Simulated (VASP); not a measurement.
CaO (relaxed from the rock salt structure, space group Fm-3m) is relaxed at rising pressure, each step from the one before. Symmetry mostly holds the structure type, and other phases were not tried. The k-mesh is the same at every pressure.

CaO is modelled in the cubic space group Fm-3m (No. 225), the rock salt structure, Pearson symbol cF8. Cell: a = b = c = 4.7770 Å, α = β = γ = 90.00°. Ca on 4a has 6 O at 2.388 Å (octahedral). O on 4b is surrounded by 6 Ca at 2.388 Å (octahedral). (Neighbours: up to the widest gap in distance over summed covalent radii, below 1.35, at either atom; cation-cation and far metal-metal contacts left out.)
(The calculation used a cell of 2 atoms; values per cell refer to that cell.)

All values below come from PBEsol GGA, VASP's PBE PAW potentials (set 64) (plane waves; VASP 6.6.1). Settings: 620 eV cut-off, 10×10×10 Γ-centred mesh, Gaussian smearing of 0.050 eV, potentials Ca_sv O.

```
P (GPa)  V (Å³/atom)  H − H(0) (eV/atom)  space group  gap on the mesh (eV)    k-mesh
-------  -----------  ------------------  -----------  --------------------  --------
0              13.63               0.000        Fm-3m                  3.53  10×10×10
5              13.08               0.417        Fm-3m                  3.50  10×10×10
10             12.64               0.819        Fm-3m                  3.47  10×10×10
20             11.96               1.587        Fm-3m                  3.41  10×10×10
30             11.42               2.316        Fm-3m                  3.34  10×10×10
45             10.78               3.355        Fm-3m                  3.24  10×10×10
```

Pressures at which the relaxation failed are left out.

The structure was generated: CaO was put into the rock salt type (Fm-3m), which is its known phase at ambient pressure.
